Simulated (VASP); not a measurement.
Input:

```
NaTaO3
1.0
    4.03866     0.00000     0.00000
    0.00000     4.03866     0.00000
    0.00000     0.00000     4.03866
Na Ta O
1 1 3
Direct
  0.00000   0.00000   0.00000
  0.50000   0.50000   0.50000
  0.50000   0.00000   0.50000
  0.00000   0.50000   0.50000
  0.50000   0.50000   0.00000
```

All values below come from PBEsol GGA, VASP's PBE PAW potentials (set 64) (plane waves; VASP). Run with 400 eV cut-off, 6×6×6 Γ-centred mesh, Gaussian smearing of 0.010 eV, potentials Na_pv Ta_pv O.

At this cut-off the stress carries a Pulay error, which pulls relaxed volumes low. Energy and stress use the plane-wave basis of the starting cell.

Q: The ions, cell shape and volume are relaxed. Which structure does the run end with?

A: 
```
NaTaO3
1.0
    3.93214     0.00000     0.00000
    0.00000     3.93214     0.00000
    0.00000     0.00000     3.93214
Na Ta O
1 1 3
Cartesian
  0.00000   0.00000   0.00000
  1.96607   1.96607   1.96607
  1.96607   0.00000   1.96607
  0.00000   1.96607   1.96607
  1.96607   1.96607   0.00000
```
Space group Pm-3m (221), at a tolerance of 0.03 Å.

Q: How do energy and volume change from the first to the last step?

A: The energy (σ→0) changes by -56.2 meV/atom and the volume by -7.7 %, in 7 ionic steps.

The structure comes from a computed database's NaTaO3 entry (Pm-3m); how it stands against other phases isn't given here. This run relaxes it. Symmetry was kept, so distortions that lower it aren't found. The run is one of a series of settings (EDIFFG = -0.01, IBRION = 2, ISIF = 3, NSW = 50 against the base run), some of them coarse on purpose.
